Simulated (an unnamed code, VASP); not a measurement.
**RbIrBr3: VASP beside the unnamed code**

Aim: how closely do two programs agree when they are given the same cell, functional and k mesh? The cell is generated by rule, not measured, and may not be a known phase. The two relaxations start from unlike cells of this crystal (the structure described is the unnamed code's start), so only their ends are compared.

Method: plane waves, with VASP 6.6.1 beside it; PBE, in the unnamed code.

The structure was built from a prototype and need not be the compound's stable phase.

**1. The starting structure**

It takes space group Pm-3m (No. 221, cubic). The conventional cell has a = 5.663 Å, b = 5.663 Å, c = 5.663 Å, α = 90.00°, β = 90.00°, γ = 90.00°. Nearest to Rb lie 12 Br at 4.00 Å. Ir has 6 Br at 2.83 Å nearest. Br has 2 Ir at 2.83 Å and 4 Rb at 4.00 Å nearest. Farther neighbours and most contacts between anions are not listed.

**2. The unnamed code: relaxation of cell and atoms, PBE**

The unnamed code runs on its default PAW (the set named soft_2) files.

The relaxed volume is the usual yardstick between codes: in a stiff, nearly cubic crystal its relative difference is about their pressure difference at one cell divided by the bulk modulus.

input.yaml

```yaml
crystal:
  lattice:
    - [5.6628, 0.0, 0.0]
    - [0.0, 5.6628, 0.0]
    - [0.0, 0.0, 5.6628]
  atoms:
    - { symbol: Rb, position: [0.0, 0.0, 0.0] }
    - { symbol: Ir, position: [0.5, 0.5, 0.5] }
    - { symbol: Br, position: [0.5, 0.5, 0.0] }
    - { symbol: Br, position: [0.5, 0.0, 0.5] }
    - { symbol: Br, position: [0.0, 0.5, 0.5] }
kpoints:
  mp_grid: { grid: [4, 4, 4] }
hamiltonian:
  xc: pbe
scf:
  occupations: { method: fermi_dirac, width: 0.02 }
relax:
  f_tol: 0.01
  max_steps: 80
  cell: {}
```

Started as:

```bash
$ dft run input.yaml --threads 4 --pin off --max-ram 9216MiB --backend cpu --events-out ev --progress --plain --runs-dir out
```

Numbers of over 12 decimals in the logs are rounded to 6 here.

Log:

```text
Engine: dft, x86_64-unknown-linux-gnu
Pseudopotentials: kind: paw
Pseudopotential: Rb, paw, valence charge 9, recommended cutoff 420 eV (normal), Rb.paw
Pseudopotential: Ir, paw, valence charge 17, recommended cutoff 420 eV (normal), Ir.paw
Pseudopotential: Br, paw, valence charge 7, recommended cutoff 420 eV (normal), Br.paw
Functional definition: PBE
  parameter kappa = 0.804
  parameter beta = 0.066725
  exchange = pbe_x(kappa = kappa, mu = beta*pi^2/3)
  correlation = pbe_c(beta = beta)
Crystal: 5 atoms, lattice volume = 181.591 Å³
Basis set: ecut = 420 eV, 3575 PW (Γ), exchange–correlation on 80×80×80 points (8 copies of the dense FFT grid, shifted against one another)
Bands: 29, of which v1, the nominal top of the filled ones, is band 24 counted from 1 (23 counted from 0)
Symmetry: 48 space group operations
Space group: Pm-3m (ITA 221), of the structure as read, at distance tolerance 5.7e-5 Å
k-points: 10 of 64
Non-local potential: Rb, projectors of the file, l = 0: 3, l = 1: 2, l = 2: 2
Non-local potential: Ir, projectors of the file, l = 0: 3, l = 1: 2, l = 2: 2, l = 3: 1
Non-local potential: Br, projectors of the file, l = 0: 2, l = 1: 2, l = 2: 2
PAW form: soft (Blöchl's): semilocal exchange-correlation on the pseudo side does not see the compensation charge
PAW one-centre angular grid: Rb, 110 points (default); XC on 64 Gauss nodes
PAW one-centre angular grid: Ir, 590 points (default); XC on 64 Gauss nodes
PAW one-centre angular grid: Br, 110 points (default); XC on 64 Gauss nodes
Initial density: superposition of atomic densities (neutral atoms: chi_scale 0, normalization atom), corrected by the library's trained network
Initial wavefunctions: pseudopotential atomic-orbital guess
Functional: x = pbe(κ = 0.804, μ = 0.219515), c = pbe(β = 0.066725)
SCF iter   1: F=—  HF=-23554.050885 eV  |F-HF|=—  |Δ(HF+E_count)|=         —  Δρ=2.13e-3  dr2=7.42e-3  ethr=1.77e-3  ⟨swp⟩=9.6  Hψ=1436  notcnv=0
preconditioner: auto → LDOS  [insulator: Δε(μ)=0.079 eV  Ē_g=9.316 eV  σ=0.020 eV  W_gap=0.75  n_scr=26 (ndim 8)  ℏωp=16.8 eV  f_vac=0.071  D(μ)=6.34/eV (n_scr^D=56)  ε∞_Penn≈4.2  β→1.0]
SCF iter   2: F=—  HF=-23554.052619 eV  |F-HF|=—  |Δ(HF+E_count)|=   1.73e-3  Δρ=7.25e-4  dr2=1.48e-3  ethr=1.58e-5  ⟨swp⟩=3.1  Hψ=705  notcnv=0  defer=10
SCF iter   3: F=—  HF=-23554.052486 eV  |F-HF|=—  |Δ(HF+E_count)|=   1.33e-4  Δρ=4.34e-4  dr2=5.67e-4  ethr=3.15e-6  ⟨swp⟩=2.0  Hψ=350  notcnv=0  defer=10
SCF iter   4: F=—  HF=-23554.052450 eV  |F-HF|=—  |Δ(HF+E_count)|=   3.63e-5  Δρ=2.90e-4  dr2=2.70e-4  ethr=1.21e-6  ⟨swp⟩=2.0  Hψ=310  notcnv=0  defer=10
SCF iter   5: F=—  HF=-23554.052409 eV  |F-HF|=—  |Δ(HF+E_count)|=   4.08e-5  Δρ=9.22e-5  dr2=3.77e-5  ethr=5.74e-7  ⟨swp⟩=1.7  Hψ=297  notcnv=0  defer=10
SCF iter   6: F=—  HF=-23554.052307 eV  |F-HF|=—  |Δ(HF+E_count)|=   1.02e-4  Δρ=1.67e-5  dr2=4.76e-7  ethr=8.01e-8  ⟨swp⟩=2.0  Hψ=393  notcnv=0  defer=10
SCF iter   7: F=-23554.052307 eV  HF=-23554.052307 eV  |F-HF|=6.69e-9  |Δ(HF+E_count)|=   1.62e-8  Δρ=3.03e-6  dr2=1.41e-8  ethr=2.13e-10  ⟨swp⟩=5.0  Hψ=1170  notcnv=0
SCF 1 converged in 7 iterations: F = -23554.052307 eV  dr2 = 1.41e-8
  greatest PAW one-centre occupation: 1.000 electrons in one spin orbital (limit 2), on the Ir atom at site 1 (counted from 0), in its partial waves of l = 0
relax step   1: F+E_penalty+E_count = -23554.05230740 eV  Δ(F+E_penalty+E_count) = +0.000e0 eV  max|allowed force component| = 5.461e-28 eV/Å  Δτ_max = 0.0000 Å  P = -5.857 GPa  Ω = 181.591 Å³  (7 SCF iters, dr2 threshold 1.00e-7 eV, accepted)
[...]
relax step   3: F+E_penalty+E_count = -23554.90002225 eV  Δ(F+E_penalty+E_count) = -8.110e-2 eV  max|allowed force component| = 1.336e-29 eV/Å  Δτ_max = 0.0000 Å  P = +3.212 GPa  Ω = 133.486 Å³  energy of the carried Pulay correction = +3.514e-3 eV  (7 SCF iters, dr2 threshold 5.00e-7 eV, accepted)
[...]
relax step   4: F+E_penalty+E_count = -23554.98043494 eV  Δ(F+E_penalty+E_count) = -8.041e-2 eV  max|allowed force component| = 9.603e-29 eV/Å  Δτ_max = 0.0000 Å  P = -0.196 GPa  Ω = 142.808 Å³  energy of the carried Pulay correction = +2.751e-3 eV  (6 SCF iters, dr2 threshold 5.00e-7 eV, accepted)
[...]
relax step   5: F+E_penalty+E_count = -23554.98087953 eV  Δ(F+E_penalty+E_count) = -4.446e-4 eV  max|allowed force component| = 1.083e-28 eV/Å  Δτ_max = 0.0000 Å  P = -0.004 GPa  Ω = 142.178 Å³  energy of the carried Pulay correction = +2.801e-3 eV  (5 SCF iters, dr2 threshold 9.56e-8 eV, accepted)
[...]
relax step   6: F+E_penalty+E_count = -23554.97696087 eV  Δ(F+E_penalty+E_count) = +3.919e-3 eV  max|allowed force component| = 3.040e-29 eV/Å  Δτ_max = 0.0000 Å  P = -0.002 GPa  Ω = 142.178 Å³  stress off target by 1.93e-3 GPa  SCF on the basis re-selected at this cell (its energy is not comparable with the rows above)  (7 SCF iters)
basis re-selected at this cell: Δ(F+E_penalty+E_count) = +3.919e-3 eV, ΔP = +0.002 GPa vs the last step (what re-selecting the basis moved, of the pressure what is left beyond the Pulay correction that the steps carried, after the strain that the cell walked since its last selection, with what the two solves' SCF thresholds leave and, on support functions, any second-order correction that the steps lacked; it is no measure of the basis error at this ecutwfc). The dense FFT grid was sized anew with the basis: this SCF ran on 36×36×36 points, the steps before it on 40×40×40, so part of this shift can come from that change (see relax.cell in the input reference). [rest of the remark cut]
SCF converged after 7 iterations
Free energy (F): -23554.976961 eV
Harris-Foulkes:  -23554.976961 eV  (|F-HF|=1.09e-11)
Internal energy: -23554.968849 eV  (E = F + TS)
E sigma→0 (E₀):  -23554.972905 eV
Entropy (-TS):   -0.008112 eV (-1.622 meV/atom)
Fermi energy:    6.093730 eV
--- Per-component energies (eV) ---
  E_band       = -451.326930
  E_kinetic    = 1217.556348
  E_local      = -3846.662799  (includes V_loc(G=0)·N_el)
  E_nonlocal   = 458.599099
  E_hartree    = 1384.976164
  E_xc         = -1190.153131
  E_vxc        = -745.361374  (∫ρ·V_xc dr)
  E_paw        = -18582.771166  (= ΣΔE_a)
  E_vpaw       = -305.410566  (= ΣTr[D̂ρ^β])
  E_aug_tail   = 0.000052  (compensation charges beyond the density's cutoff)
  E_ewald      = -2996.513416
  E_smearing   = -0.008112  (= −TS)
  E_closure    = 0.000000  (closes the sum)
  Σ components = -23554.976961   (vs F -23554.976961, Δ=0.00e0)
--- Forces (eV/Å), atoms counted from 1 ---
  atom   1  Rb    -0.00000000    -0.00000000    -0.00000000
  atom   2  Ir     0.00000000    -0.00000000     0.00000000
  atom   3  Br    -0.00000000     0.00000000    -0.00000000
  atom   4  Br     0.00000000    -0.00000000     0.00000000
  atom   5  Br     0.00000000     0.00000000    -0.00000000
  max |Σ_I F_I| component: 4.42e-29 eV/Å
--- Stress (GPa, compression-positive) ---
       -0.001933       0.000000       0.000000
        0.000000      -0.001933       0.000000
        0.000000       0.000000      -0.001933
  P = ⅓ Tr σ = -0.0019 GPa (-0.019 kbar)
--- Relaxed structure (5 steps of the walk, 5 accepted, 1 SCFs on fresh bases) ---
  F+E_penalty+E_count = -23554.97696087 eV   max|allowed force component| = 3.040e-29 eV/Å   (the final SCF, on the basis selected at the relaxed cell)
  cell:  # Å, volume = 142.1777 Å³
    - [5.219278, 0, 0]
    - [0, 5.219278, 0]
    - [0, 0, 5.219278]
  atoms:
    - { symbol: Rb, position: [0, 0, 0] }
    - { symbol: Ir, position: [0.500000, 0.500000, 0.500000] }
    - { symbol: Br, position: [0.500000, 0.500000, 0] }
    - { symbol: Br, position: [0.500000, 0, 0.500000] }
    - { symbol: Br, position: [0, 0.500000, 0.500000] }
```

The job ended after 5.7 s (4 threads of Intel Xeon Platinum 8488C (Sapphire Rapids), shared host; peak memory 0.56 GiB).

The column dr2 measures how far the density is from self-consistency, as an energy; F and HF (Harris–Foulkes) agree once it is small.

**3. VASP: relaxation of cell and atoms, PBE**

Its own start cell and the same functional, mesh and smearing now go to VASP, with its own data sets.

Lines of VASP's logs that name or quote its potential files are left out.

INCAR

```
SYSTEM = RbIrBr3
PREC = Accurate
ENCUT = 500
EDIFF = 1E-07
NELM = 120
ISMEAR = -1
SIGMA = 0.02
LREAL = .FALSE.
ALGO = Normal
GGA = PE
NBANDS = 25
LASPH = .TRUE.
LORBIT = 11
LWAVE = .FALSE.
LCHARG = .FALSE.
ISIF = 3
IBRION = 2
NSW = 80
EDIFFG = -0.005
GGA_COMPAT = .FALSE.
NELMIN = 4
KPAR = 2
```

POSCAR

```
RbIrBr3
1.0
    5.2234744278      0.0000000000      0.0000000000
    0.0000000000      5.2234744278      0.0000000000
    0.0000000000      0.0000000000      5.2234744278
Rb Ir Br
1 1 3
Direct
    0.0000000000      0.0000000000      0.0000000000
    0.5000000000      0.5000000000      0.5000000000
    0.5000000000      0.5000000000      0.0000000000
    0.5000000000      0.0000000000      0.5000000000
    0.0000000000      0.5000000000      0.5000000000
```

KPOINTS

```
Automatic mesh
0
Gamma
4 4 4
0 0 0
```

PAW data sets: Rb_sv, Ir and Br (PBE family, release 64).

Started as:

```bash
$ mpirun -np 2 vasp_std
```

Log:

```text
[banner, memory and clock lines left out]
running    2 mpi-ranks, on    1 nodes
 distrk:  each k-point on    1 cores,    2 groups
 distr:  one band on    1 cores,    1 groups

 POSCAR found type information on POSCAR RbIrBr
 POSCAR found :  3 types and       5 ions
 LDA part: xc-table for (Slater+PW92), standard interpolation
 POSCAR, INCAR and KPOINTS ok, starting setup
 FFT: planning ... GRIDC
 FFT: planning ... GRID_SOFT
 FFT: planning ... GRID
 WAVECAR not read
 entering main loop
       N       E                     dE             d eps       ncg     rms          rms(c)
DAV:   1     0.293054843724E+03    0.29305E+03   -0.16270E+04   500   0.131E+03
DAV:   2     0.100250399865E+02   -0.28303E+03   -0.27402E+03   596   0.284E+02
DAV:   3    -0.171879185567E+02   -0.27213E+02   -0.26888E+02   662   0.877E+01
DAV:   4    -0.179704047583E+02   -0.78249E+00   -0.77995E+00   767   0.169E+01
DAV:   5    -0.179851554709E+02   -0.14751E-01   -0.14746E-01   707   0.172E+00    0.122E+01
DAV:   6    -0.175326254292E+02    0.45253E+00   -0.22704E+00   666   0.117E+01    0.727E+00
DAV:   7    -0.175110911721E+02    0.21534E-01   -0.28126E-01   667   0.471E+00    0.357E+00
DAV:   8    -0.175090960484E+02    0.19951E-02   -0.28597E-02   615   0.133E+00    0.390E-01
DAV:   9    -0.175095501460E+02   -0.45410E-03   -0.50396E-03   717   0.457E-01    0.130E-01
DAV:  10    -0.175097121034E+02   -0.16196E-03   -0.52873E-04   556   0.157E-01    0.775E-02
DAV:  11    -0.175097525044E+02   -0.40401E-04   -0.98070E-05   629   0.727E-02    0.209E-02
DAV:  12    -0.175097596042E+02   -0.70998E-05   -0.19995E-05   560   0.323E-02    0.704E-03
DAV:  13    -0.175097606840E+02   -0.10797E-05   -0.20386E-06   676   0.943E-03    0.498E-03
DAV:  14    -0.175097605533E+02    0.13063E-06   -0.18726E-07   489   0.300E-03    0.783E-04
DAV:  15    -0.175097605781E+02   -0.24746E-07   -0.14069E-08   407   0.864E-04
   1 F= -.17509761E+02 E0= -.17505640E+02  d E =-.175098E+02
 curvature:   0.00 expect dE= 0.000E+00 dE for cont linesearch  0.000E+00
 trial: gam= 0.00000 g(F)=  0.000E+00 g(S)=  0.221E-04 ort = 0.000E+00 (trialstep = 0.100E+01)
 search vector abs. value=  0.221E-04
 bond charge predicted
       N       E                     dE             d eps       ncg     rms          rms(c)
DAV:   1    -0.175099051660E+02   -0.14461E-03   -0.34166E-03   551   0.433E-01    0.633E-02
DAV:   2    -0.175097921069E+02    0.11306E-03   -0.27060E-04   646   0.131E-01    0.269E-02
DAV:   3    -0.175097701390E+02    0.21968E-04   -0.48479E-05   590   0.343E-02    0.138E-02
DAV:   4    -0.175097696287E+02    0.51031E-06   -0.11482E-05   701   0.217E-02    0.712E-03
DAV:   5    -0.175097703458E+02   -0.71709E-06   -0.24516E-07   528   0.353E-03    0.369E-03
DAV:   6    -0.175097710570E+02   -0.71118E-06   -0.16120E-07   609   0.246E-03    0.886E-04
DAV:   7    -0.175097710099E+02    0.47031E-07   -0.13366E-08   259   0.757E-04
   2 F= -.17509771E+02 E0= -.17505654E+02  d E =-.104318E-04
 trial-energy change:   -0.000010  1 .order   -0.000009   -0.000022    0.000003
 step:   0.8938(harm=  0.8705)  dis= 0.00000  next Energy=   -17.509771 (dE=-0.106E-04)
 reached required accuracy - stopping structural energy minimisation
```

OUTCAR, selected parts (step 3):

```text
ion  position               nearest neighbor table
   1  0.000  0.000  0.000-   3 3.69   4 3.69   5 3.69   4 3.69   5 3.69   3 3.69   5 3.69   5 3.69
                             3 3.69   4 3.69   4 3.69   3 3.69   2 4.52   2 4.52   2 4.52   2 4.52
   2  0.500  0.500  0.500-   3 2.61   4 2.61   5 2.61   3 2.61   4 2.61   5 2.61   1 4.52   1 4.52
                             1 4.52   1 4.52   1 4.52   1 4.52   1 4.52   1 4.52
   3  0.500  0.500  0.000-   2 2.61   2 2.61   1 3.69   1 3.69   1 3.69   1 3.69
   4  0.500  0.000  0.500-   2 2.61   2 2.61   1 3.69   1 3.69   1 3.69   1 3.69
   5  0.000  0.500  0.500-   2 2.61   2 2.61   1 3.69   1 3.69   1 3.69   1 3.69

  LATTYP: Found a simple cubic cell.
 ALAT       =     5.2234744278

 Subroutine GETGRP returns: Found 48 space group operations
 (whereof 48 operations were pure point group operations)

The static configuration has the point symmetry O_h .

 Found     10 irreducible k-points:

   k-points           NKPTS =     10   k-points in BZ     NKDIM =     10   number of bands    NBANDS=     25

   dimension x,y,z NGX =    40 NGY =   40 NGZ =   40
   dimension x,y,z NGXF=    80 NGYF=   80 NGZF=   80

   ENCUT  =  500.0 eV  36.75 Ry    6.06 a.u.   9.52  9.52  9.52*2*pi/ulx,y,z

   NELECT =      39.0000    total number of electrons

 k-points in reciprocal lattice and weights: Automatic mesh
   0.00000000  0.00000000  0.00000000       0.016
   0.25000000  0.00000000  0.00000000       0.094
   0.50000000  0.00000000  0.00000000       0.047
   0.25000000  0.25000000  0.00000000       0.188
   0.50000000  0.25000000  0.00000000       0.188
   0.50000000  0.50000000  0.00000000       0.047
   0.25000000  0.25000000  0.25000000       0.125
   0.50000000  0.25000000  0.25000000       0.188
   0.50000000  0.50000000  0.25000000       0.094
   0.50000000  0.50000000  0.50000000       0.016

 average (electrostatic) potential at core
       1 -36.5163       2 -55.4052       3 -63.7049       4 -63.7049       5 -63.7049

 E-fermi :   1.9445

 k-point     1 :       0.0000    0.0000    0.0000
  band No.  band energies     occupation
    ...
     17       0.4831      2.00000
     18       0.4831      2.00000
     19       0.4831      2.00000
     20       1.1256      2.00000
     21       1.1256      2.00000
     22       3.0438      0.00000
     23       5.4982      0.00000
     24       6.7196      0.00000
     25       6.7196      0.00000

 k-point     2 :       0.2500    0.0000    0.0000
  band No.  band energies     occupation
    ...
     17       0.4920      2.00000
     18       1.1276      2.00000
     19       1.3421      2.00000
     20       1.3421      2.00000
     21       1.8084      1.99778
     22       4.7821      0.00000
     23       6.3180      0.00000
     24       7.2038      0.00000
     25       7.4438      0.00000

 k-point     3 :       0.5000    0.0000    0.0000
  band No.  band energies     occupation
    ...
     17       0.5010      2.00000
     18       1.1294      2.00000
     19       1.8453      1.98608
     20       1.8453      1.98607
     21       1.9213      1.52257
     22       7.5470      0.00000
     23       7.5557      0.00000
     24       7.6902      0.00000
     25       8.4248      0.00000

  Total        0.0041098      0.0041098      0.0041098      0.0000000      0.0000000      0.0000000
  in kB        0.0462376      0.0462376      0.0462376      0.0000000      0.0000000      0.0000000
  external PRESSURE =       0.0462376 kB  Pullay stress =       0.0000000 kB

  energy-cutoff  :      500.00
  volume of cell :      142.41
      direct lattice vectors                 reciprocal lattice vectors
     5.222082619  0.000000000 -0.000000000     0.191494481  0.000000000 -0.000000000
    -0.000000000  5.222082619 -0.000000000    -0.000000000  0.191494481 -0.000000000
     0.000000000  0.000000000  5.222082619     0.000000000  0.000000000  0.191494481

 POSITION                                       TOTAL-FORCE (eV/Angst)
 -----------------------------------------------------------------------------------
      0.00000      0.00000      0.00000        -0.000000     -0.000000      0.000000
      2.61104      2.61104      2.61104        -0.000000     -0.000000      0.000000
      2.61104      2.61104     -0.00000        -0.000000     -0.000000      0.000000
      2.61104      0.00000      2.61104         0.000000      0.000000      0.000000
      0.00000      2.61104      2.61104         0.000000      0.000000      0.000000
 -----------------------------------------------------------------------------------
    total drift:                                0.000000     -0.000000     -0.000000

  FREE ENERGIE OF THE ION-ELECTRON SYSTEM (eV)
  ---------------------------------------------------
  free  energy   TOTEN  =       -17.5097710099 eV

  energy  without entropy=      -17.5015375619  energy(sigma->0) =      -17.50565429

 reached required accuracy - stopping structural energy minimisation

 total charge
# of ion       s       p       d       tot
------------------------------------------
    1        1.936   5.351   0.017   7.304
    2        0.492   0.332   7.121   7.945
    3        1.615   3.197   0.041   4.852
    4        1.615   3.197   0.041   4.852
    5        1.615   3.197   0.041   4.852
--------------------------------------------------
tot          7.271  15.275   7.261  29.806

[... 3 further parts left out ...]
```

CONTCAR:

```
RbIrBr3
   1.00000000000000
     5.2220826188922782    0.0000000000000000   -0.0000000000000000
    -0.0000000000000000    5.2220826188922782   -0.0000000000000000
     0.0000000000000000    0.0000000000000000    5.2220826188922782
  Rb              Ir              Br
     1     1     3
Direct
     0.0000000000000000    0.0000000000000000    0.0000000000000000
     0.5000000000000000    0.5000000000000000    0.5000000000000000
     0.5000000000000000    0.5000000000000000    0.0000000000000000
     0.5000000000000000    0.0000000000000000    0.5000000000000000
     0.0000000000000000    0.5000000000000000    0.5000000000000000
```

This run has no spin polarisation, so a moment on Ir, if there is one, isn't seen. Its electron count is odd, so without a moment it is a metal by construction. The run keeps the 48 symmetry operations of its start, so it cannot find a distortion of lower symmetry.

**4. Differences**

Known differences besides the potentials themselves: the data sets hold 47 valence electrons in the unnamed code (on its default PAW (the set named soft_2) files) and 39 in VASP; the cutoff is 420 eV in the unnamed code and 500 eV in VASP; the unnamed code adds a Pulay correction to the stress that steers its cell, VASP none. Total energies have different zeros and are not compared.

The two programs side by side:

```tsv
quantity	unnamed code	VASP	difference
volume (Å³)	142.18	142.41	-0.16 %
edge a after relaxation, in the typed setting (Å)	5.219	5.222	-0.05 %
```

**5. What came out**

```
difference in volume (relaxation of cell and atoms, PBE) : -0.16 %
```

**Reading.** The difference in volume is -0.16 % (relaxation of cell and atoms, PBE), within the 1.2 % picked in this series as the mark of a large difference, as far as the stopping tolerances let one tell. The data sets hold unlike numbers of valence electrons (47 in the unnamed code and 39 in VASP), so part of the differences may come from the potentials. How closely two codes agree says nothing of how well the functional describes the real material.

[Lines on the potential files, build, host, timing and source positions are cut from VASP's logs without a mark.]

[Logs are printed without paths, hosts, clocks, repeated set-up lines and the standing remarks that a program may print on its own settings, such as how far it seeks lower states.]

[Hosts, paths, dates, database ids (printed as entryN), source tags and the programs' standing remarks are cut or masked in the printed files.]

[VASP runs that did not converge can be left out without a line of their own.]
